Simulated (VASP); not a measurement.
# SbAu2 (P4/mmm) in VASP: further runs, part 2 of 2

VASP 6.6.1.

## (3) Optical spectrum, PW91+D4, spin-orbit coupling, no magnetisation (cell strained at random at fixed volume)

File INCAR:

```
SYSTEM = SbAu2
PREC     = Accurate       ! precision mode
ENCUT    = 520            ! plane-wave cutoff, eV
EDIFF    = 1E-6           ! SCF threshold, eV
ISMEAR   = 1              ! smearing method
SIGMA    = 0.2            ! smearing width, eV
LREAL    = .False.        ! projectors in reciprocal space
LASPH    = .True.         ! aspherical terms in the spheres
NELM     = 60             ! most SCF steps
ALGO     = Normal         ! electronic algorithm
ISIF     = 2              ! what is computed and relaxed
LWAVE    = .False.        ! write WAVECAR
LCHARG   = .False.        ! write CHGCAR
MAGMOM   = 0 0 0 0 0 0 0 0 0 ! initial moments
LORBIT   = 11             ! projections on sites
LSORBIT  = .True.         ! spin-orbit coupling
GGA_COMPAT= .False.      
LMAXMIX  = 4              ! l up to which the mixer works
GGA      = 91             ! functional
IVDW     = 13             ! dispersion correction
VDW_S6   = 1.0          
VDW_S8   = 0.77283111   
VDW_A1   = 0.39581542   
VDW_A2   = 4.93405761   
LOPTICS  = .True.         ! frequency-dependent dielectric function
NBANDS   = 91             ! bands
NEDOS    = 1000           ! points of the DOS
CSHIFT   = 0.1
```

File KPOINTS:

```
Automatic mesh
0
Gamma
  4 4 4
  0 0 0
```

File POSCAR:

```
SbAu2
1.0
    4.1471720000      0.0018200000      0.0006220000
    0.0018200000      4.1610840000      0.0095070000
    0.0006870000      0.0104940000      4.5957960000
Sb Au
1 2
Cartesian
    0.0003435000      0.0052470000      2.2978980000
    2.0746403175      2.0836564653      0.9704993214
    2.0750386825      2.0897415347      3.6354256786
```

Potentials or basis: VASP PAW PBE potentials, release 64 (Sb, Au).

Run with:

```console
cat potpaw_PBE.64/Sb/POTCAR potpaw_PBE.64/Au/POTCAR > POTCAR
mpirun -np 1 vasp_ncl > vasp.out
```

OUTCAR:

```text
SYSTEM = SbAu2
   PREC = Accurate
   ENCUT = 520
   EDIFF = 1E-6
   ISMEAR = 1
   LREAL = .False.
   LASPH = .True.
   NELM = 60
   ISIF = 2
   LORBIT = 11
   LSORBIT = .True.
   GGA = 91
   IVDW = 13

 ion  position               nearest neighbor table
   1  0.000  0.000  0.500-   2 3.22   3 3.22   2 3.22   3 3.22   3 3.23   2 3.23   3 3.23   2 3.23

   2  0.500  0.500  0.210-   3 1.93   3 2.66   1 3.22   1 3.22   1 3.23   1 3.23
   3  0.500  0.500  0.790-   2 1.93   2 2.66   1 3.22   1 3.22   1 3.23   1 3.23

  LATTYP: Found a triclinic cell.
 ALAT       =     4.1610952585
 B/A-ratio  =     1.1044707575
 C/A-ratio  =     0.9966540510
 COS(alpha) =     0.0003004674
 COS(beta)  =     0.0008765795
 COS(gamma) =     0.0045681734

  Lattice vectors:

 A1 = (   0.0018200000,   4.1610840000,   0.0095070000)
 A2 = (   0.0006870000,   0.0104940000,   4.5957960000)
 A3 = (   4.1471720000,   0.0018200000,   0.0006220000)

Analysis of symmetry for initial positions (statically):
[... 1682 lines left out ...]
     0.0000000    -0.0000626     0.0000000    -0.0000626     0.0000000
    -0.0000493    -0.0000427    -0.0000626     0.0000000    -0.0000273
    -0.0001978    -0.0000275     0.0000000    -0.0000273     0.0000000
 l=   3
     0.0000000     0.0000000     0.0000000     0.0000000     0.0000000     0.0000000     0.0000000
     0.0000000     0.0000000     0.0000000     0.0000000     0.0000000     0.0000000     0.0000000
     0.0000000     0.0000000     0.0000000     0.0000000     0.0000000     0.0000000     0.0000000
     0.0000000     0.0000000     0.0000000     0.0000000     0.0000000     0.0000000     0.0000000
[... 29 lines left out ...]
 l=   2
     0.0000000    -0.0139483     0.0000000    -0.0139418    -0.0462301
    -0.0139483     0.0000000    -0.0412563    -0.0140787    -0.0126758
     0.0000000    -0.0412563     0.0000000    -0.0412350     0.0000000
    -0.0139418    -0.0140787    -0.0412350     0.0000000    -0.0126716
    -0.0462301    -0.0126758     0.0000000    -0.0126716     0.0000000
 l=   3
     0.0000000     0.0000000     0.0000000     0.0000000     0.0000000     0.0000000     0.0000000
     0.0000000     0.0000000     0.0000000     0.0000000     0.0000000     0.0000000     0.0000000
     0.0000000     0.0000000     0.0000000     0.0000000     0.0000000     0.0000000     0.0000000
     0.0000000     0.0000000     0.0000000     0.0000000     0.0000000     0.0000000     0.0000000
     0.0000000     0.0000000     0.0000000     0.0000000     0.0000000     0.0000000     0.0000000
     0.0000000     0.0000000     0.0000000     0.0000000     0.0000000     0.0000000     0.0000000
     0.0000000     0.0000000     0.0000000     0.0000000     0.0000000     0.0000000     0.0000000

 total charge

# of ion       s       p       d       tot
------------------------------------------
    1        1.274   0.918   0.027   2.219
    2        0.825   0.449   8.833  10.107
    3        0.825   0.449   8.833  10.107
--------------------------------------------------
tot          2.924   1.816  17.693  22.434

 magnetization (x)

# of ion       s       p       d       tot
------------------------------------------
    1       -0.000  -0.000   0.000  -0.000
    2        0.000   0.000  -0.000   0.000
    3        0.000   0.000  -0.000   0.000
--------------------------------------------------
tot         -0.000  -0.000  -0.000  -0.000

 magnetization (y)

# of ion       s       p       d       tot
------------------------------------------
    1       -0.000  -0.000  -0.000  -0.000
    2       -0.000  -0.000  -0.000  -0.000
    3       -0.000  -0.000  -0.000  -0.000
--------------------------------------------------
tot         -0.000  -0.000  -0.000  -0.000

 magnetization (z)

# of ion       s       p       d       tot
------------------------------------------
    1        0.000   0.000  -0.000   0.000
    2       -0.000  -0.000   0.000  -0.000
    3       -0.000  -0.000   0.000  -0.000
--------------------------------------------------
tot         -0.000   0.000   0.000   0.000
```

OSZICAR:

```text
N       E                     dE             d eps       ncg     rms          rms(c)
DAV:   1     0.174189006376E+03    0.17419E+03   -0.10455E+04  6568   0.528E+02
DAV:   2     0.308518374675E+01   -0.17110E+03   -0.15258E+03  7472   0.149E+02
DAV:   3    -0.491828517043E+01   -0.80035E+01   -0.78627E+01  7832   0.330E+01
DAV:   4    -0.498736207867E+01   -0.69077E-01   -0.69049E-01  7640   0.294E+00
DAV:   5    -0.498837572386E+01   -0.10136E-02   -0.10136E-02  7631   0.381E-01    0.238E+01
DAV:   6    -0.433375927909E+01    0.65462E+00   -0.29172E+00  7412   0.751E+00    0.203E+01
DAV:   7    -0.404582382659E+01    0.28794E+00   -0.27938E-01  7208   0.298E+00    0.107E+01
DAV:   8    -0.400749959887E+01    0.38324E-01   -0.61452E-02  7626   0.806E-01    0.180E+00
DAV:   9    -0.400074429469E+01    0.67553E-02   -0.61294E-03  7319   0.341E-01    0.408E-01
DAV:  10    -0.400002726696E+01    0.71703E-03   -0.30861E-03  7506   0.204E-01    0.208E-01
DAV:  11    -0.399957959806E+01    0.44767E-03   -0.12357E-03  7237   0.165E-01    0.603E-02
DAV:  12    -0.399957073390E+01    0.88642E-05   -0.48015E-05  7328   0.294E-02    0.219E-02
DAV:  13    -0.399957116467E+01   -0.43076E-06   -0.35150E-06  7677   0.575E-03
   1 F= -.51912494E+01 E0= -.51876489E+01  d E =-.108014E-01  mag=    -0.0000    -0.0000    -0.0000
 imaginary and real dielectric function
```

Run time: 7.4 min. Hardware: 1 thread of Intel Xeon Platinum 8488C (Sapphire Rapids), shared host; peak memory 0.78 GiB.

Results:

- Free energy: -5.1912 eV
- Pressure: 29.0 GPa
- Largest force: 26.635 eV/Å
- Valence electrons inside the program's atomic spheres: Sb 2.22; Au 10.11
- Dispersion energy per atom: -0.397 eV

Forces on the atoms (eV/Å):
```
Sb    0.000   0.000   0.000
Au    0.003   0.058  26.635
Au   -0.003  -0.058 -26.635
```

Stress tensor (GPa, compression positive):
```
-11.01   0.02   0.02
  0.02 -11.05   0.27
  0.02   0.27 108.95
```

Dielectric function (mean over the directions given):
| energy (eV) | real part | imaginary part |
| --- | --- | --- |
| 0.27 | 127.50 | 102.56 |
| 0.71 | -4.77 | 50.06 |
| 1.25 | 5.61 | 41.51 |
| 1.70 | -16.98 | 27.76 |
| 2.23 | -5.82 | 12.31 |
| 2.77 | -2.83 | 9.53 |
| 3.22 | -3.07 | 12.76 |
| 3.75 | -3.14 | 8.49 |
| 4.29 | -4.84 | 5.97 |
| 4.73 | -2.75 | 4.36 |
| 5.27 | -2.93 | 2.79 |
| 5.81 | -1.74 | 1.92 |
| 6.25 | -0.64 | 2.97 |
| 6.79 | -0.74 | 1.91 |
| 7.23 | 0.01 | 2.16 |
| 7.77 | -0.63 | 2.25 |
| 8.31 | 0.50 | 2.37 |
| 8.75 | -0.33 | 2.18 |
| 9.29 | -0.02 | 1.95 |
| 9.82 | -0.09 | 1.93 |
| 10.27 | -0.16 | 1.99 |
| 10.81 | 0.13 | 1.85 |
| 11.34 | -0.24 | 1.72 |
| 11.79 | -0.20 | 1.18 |
| 12.33 | -0.10 | 1.16 |
| 12.86 | -0.02 | 1.09 |
| 13.31 | -0.05 | 1.18 |
| 13.84 | -0.03 | 1.02 |
| 14.29 | 0.05 | 0.83 |
| 14.83 | 0.25 | 0.73 |
| 15.36 | 0.41 | 0.82 |
| 15.81 | 0.42 | 0.88 |
| 16.34 | 0.27 | 0.75 |
| 16.88 | 0.44 | 0.80 |
| 17.33 | 0.44 | 0.69 |
| 17.86 | 0.49 | 0.83 |
| 18.40 | 0.43 | 0.78 |
| 18.84 | 0.51 | 0.69 |
| 19.38 | 0.40 | 0.71 |
| 19.92 | 0.43 | 0.63 |

Caveat: the k mesh is coarse (spacing up to 0.38 Å⁻¹), so the values aren't converged; spectra need much finer meshes, so this one isn't converged; independent-particle spectra lack excitons; the PAW data sets were made with another functional, which shifts forces and pressure a little.
